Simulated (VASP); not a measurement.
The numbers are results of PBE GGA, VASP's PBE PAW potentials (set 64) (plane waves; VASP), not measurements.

A VASP calculation is set up with these files.

INCAR:
```
! general
SYSTEM   =  CdS
PREC     =  Accurate
ENCUT    =  480
LREAL    =  .False.
LASPH    =  .True.

! electronic loop
EDIFF    =  1E-7
NELM     =  100
ALGO     =  Normal
LMAXMIX  =  4

! smearing
ISMEAR   =  0
SIGMA    =  0.05

! functional
GGA      =  PE

! ions
ISIF     =  2

! output
LWAVE    =  .False.
LCHARG   =  .False.
```

**KPOINTS**
```
Automatic
0
gamma
8 8 8
0 0 0
```

File POSCAR:
```
CdS
4.1868040
  0.0000000000   0.7071067828   0.7071067828
  0.7106423167   0.0000000000   0.7071067828
  0.7106423167   0.7071067828   0.0000000000
Cd S
1 1
direct
  0.0000000000   0.0000000000   0.0000000000
  0.2500000000   0.2500000000   0.2500000000
```

POTCAR, in this order: Cd S (PBE.64 set). Program: vasp_std.

The run wrote:

OUTCAR:
```
 ion  position               nearest neighbor table
   1  0.000  0.000  0.000-   2 2.57   2 2.57   2 2.57   2 2.57
   2  0.250  0.250  0.250-   1 2.57   1 2.57   1 2.57   1 2.57
  LATTYP: Found a body centered tetragonal cell.
 ALAT       =     4.1868040095
 C/A-ratio  =     1.4212846302
 Subroutine PRICEL returns:
 Original cell was already a primitive cell.
 Subroutine GETGRP returns: Found  8 space group operations
The static configuration has the point symmetry D_2d.
The dynamic configuration has the point symmetry D_2d.
 Subroutine INISYM returns: Found  8 space group operations
 Subroutine IBZKPT returns following result:
 Found     59 irreducible k-points:

 Following reciprocal coordinates:
            Coordinates               Weight
  0.000000  0.000000  0.000000      1.000000
  0.125000  0.000000  0.000000      8.000000
  0.250000  0.000000  0.000000      8.000000
  0.375000  0.000000  0.000000      8.000000
  0.500000  0.000000  0.000000      4.000000
  0.125000  0.125000  0.000000      4.000000
  0.250000  0.125000  0.000000     16.000000
  0.375000  0.125000 -0.000000     16.000000
...
```

OSZICAR:
```
       N       E                     dE             d eps       ncg     rms          rms(c)
DAV:   1     0.104078990992E+03    0.10408E+03   -0.87891E+03  1566   0.118E+03
DAV:   2    -0.217174647056E+01   -0.10625E+03   -0.10120E+03  1869   0.287E+02
DAV:   3    -0.666632392459E+01   -0.44946E+01   -0.44852E+01  1764   0.615E+01
DAV:   4    -0.670009359458E+01   -0.33770E-01   -0.33765E-01  1779   0.529E+00
DAV:   5    -0.670060663504E+01   -0.51304E-03   -0.51304E-03  1849   0.630E-01    0.755E+00
DAV:   6    -0.616408377628E+01    0.53652E+00   -0.10765E+00  2103   0.138E+01    0.605E+00
DAV:   7    -0.614678465133E+01    0.17299E-01   -0.20061E-01  1624   0.359E+00    0.307E+00
DAV:   8    -0.614696396634E+01   -0.17932E-03   -0.18861E-02  1684   0.205E+00    0.272E-01
DAV:   9    -0.614679798093E+01    0.16599E-03   -0.25357E-03  1809   0.812E-01    0.701E-02
DAV:  10    -0.614696764095E+01   -0.16966E-03   -0.29381E-04  1604   0.170E-01    0.820E-02
DAV:  11    -0.614705603227E+01   -0.88391E-04   -0.13640E-04  1607   0.124E-01    0.164E-02
DAV:  12    -0.614704407624E+01    0.11956E-04   -0.44515E-05  1993   0.966E-02    0.833E-03
DAV:  13    -0.614704534919E+01   -0.12730E-05   -0.47707E-06  1589   0.156E-02    0.606E-03
DAV:  14    -0.614704521460E+01    0.13459E-06   -0.18151E-07  1601   0.321E-03    0.385E-03
DAV:  15    -0.614704517537E+01    0.39235E-07   -0.71853E-08  1137   0.223E-03
   1 F= -.61470452E+01 E0= -.61470452E+01  d E =-.143610E-10
```

OUTCAR:
```
------------------------ aborting loop because EDIFF is reached ----------------------------------------
  FORCE on cell =-STRESS in cart. coord.  units (eV):
  Direction    XX          YY          ZZ          XY          YZ          ZX
  --------------------------------------------------------------------------------------
  Total        0.0245804      0.0565198      0.0565198      0.0000000      0.0000000      0.0000000
  in kB        0.7550944      1.7362501      1.7362501      0.0000000      0.0000000      0.0000000
  external PRESSURE =       1.4091982 kB  Pullay stress =       0.0000000 kB
  volume of cell :       52.16
      direct lattice vectors                 reciprocal lattice vectors
     0.000000000  2.960517507  2.960517507    -0.168049146  0.168889391  0.168889391
     2.975320094  0.000000000  2.960517507     0.168049146 -0.168889391  0.168889391
     2.975320094  2.960517507  0.000000000     0.168049146  0.168889391 -0.168889391
  FREE ENERGIE OF THE ION-ELECTRON SYSTEM (eV)
  ---------------------------------------------------
  free  energy   TOTEN  =        -6.1470451754 eV

  energy  without entropy=       -6.1470451754  energy(sigma->0) =       -6.14704518
```
(Selected blocks of OUTCAR.)

The compound is CdS in the zinc blende structure, a metastable form; wurtzite is the usual one. This cell was strained or had an atom moved on purpose.
